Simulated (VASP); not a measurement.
These are PW91 GGA, VASP's PBE PAW potentials (set 64) (plane waves; VASP) values and carry that method's errors.

A VASP calculation is set up with these files.

INCAR:
```
SYSTEM = ZrN
PREC = Accurate; ENCUT = 520; LREAL = .FALSE.
LASPH = .TRUE.
EDIFF = 1E-7; NELM = 100; ALGO = Normal
LMAXMIX = 4
ISMEAR = 1; SIGMA = 0.1
GGA = 91
ISIF = 2
LWAVE = .FALSE.; LCHARG = .FALSE.
```

**POSCAR**
```
ZrN
1
    0.0000000000     2.3217861666     2.3217861666
    2.3217861666     0.0000000000     2.3217861666
    2.3217861666     2.3217861666     0.0000000000
Zr N
1 1
Direct
  0.0000000000   0.0000000000   0.0000000000
  0.5000000000   0.5000000000   0.5000000000
```

KPOINTS:
```
K-points
0
G
  14 14 14
0 0 0
```

POTCAR, in this order: Zr_sv N (PBE.64 set). Program: vasp_std.

The resulting files:

File OSZICAR:
```
       N       E                     dE             d eps       ncg     rms          rms(c)
DAV:   1     0.130635632729E+03    0.13064E+03   -0.95214E+03  2496   0.141E+03
DAV:   2    -0.167283618426E+02   -0.14736E+03   -0.14011E+03  3000   0.366E+02
DAV:   3    -0.237437018723E+02   -0.70153E+01   -0.68065E+01  3376   0.774E+01
DAV:   4    -0.240304625733E+02   -0.28676E+00   -0.28657E+00  3476   0.139E+01
DAV:   5    -0.240355173844E+02   -0.50548E-02   -0.50543E-02  3340   0.169E+00    0.206E+01
DAV:   6    -0.205307671033E+02    0.35048E+01   -0.18942E+01  3084   0.340E+01    0.850E+00
DAV:   7    -0.204409888887E+02    0.89778E-01   -0.13477E+00  3224   0.904E+00    0.583E+00
DAV:   8    -0.204218241903E+02    0.19165E-01   -0.25107E-01  2948   0.443E+00    0.996E-01
DAV:   9    -0.204148848016E+02    0.69394E-02   -0.64403E-02  3200   0.164E+00    0.459E-01
DAV:  10    -0.204144445275E+02    0.44027E-03   -0.48385E-03  2892   0.762E-01    0.220E-01
DAV:  11    -0.204144180042E+02    0.26523E-04   -0.38243E-04  2868   0.222E-01    0.337E-02
DAV:  12    -0.204144144198E+02    0.35845E-05   -0.94549E-06  3488   0.290E-02    0.873E-03
DAV:  13    -0.204144143009E+02    0.11882E-06   -0.91390E-07  2952   0.871E-03    0.226E-03
DAV:  14    -0.204144142433E+02    0.57670E-07   -0.72011E-08  1684   0.256E-03
   1 F= -.20414414E+02 E0= -.20414044E+02  d E =-.111081E-02
```

File OUTCAR:
```
------------------------ aborting loop because EDIFF is reached ----------------------------------------
  FORCE on cell =-STRESS in cart. coord.  units (eV):
  Direction    XX          YY          ZZ          XY          YZ          ZX
  --------------------------------------------------------------------------------------
  Total       -1.0704424     -1.0704424     -1.0704424      0.0000000     -0.0000000      0.0000000
  in kB      -68.5136678    -68.5136678    -68.5136678      0.0000000     -0.0000000      0.0000000
  external PRESSURE =     -68.5136678 kB  Pullay stress =       0.0000000 kB
  volume of cell :       25.03
      direct lattice vectors                 reciprocal lattice vectors
     0.000000000  2.321786167  2.321786167    -0.215351442  0.215351442  0.215351442
     2.321786167  0.000000000  2.321786167     0.215351442 -0.215351442  0.215351442
     2.321786167  2.321786167  0.000000000     0.215351442  0.215351442 -0.215351442
  FREE ENERGIE OF THE ION-ELECTRON SYSTEM (eV)
  ---------------------------------------------------
  free  energy   TOTEN  =       -20.4144142433 eV

  energy  without entropy=      -20.4133034306  energy(sigma->0) =      -20.41404397
```
(Selected blocks of OUTCAR.)

The compound is ZrN in the rock salt structure. This cell is one point of a volume scan, at 1.03 of the reference volume. The electron count is odd and the run is not spin-polarised, which forces a metal.
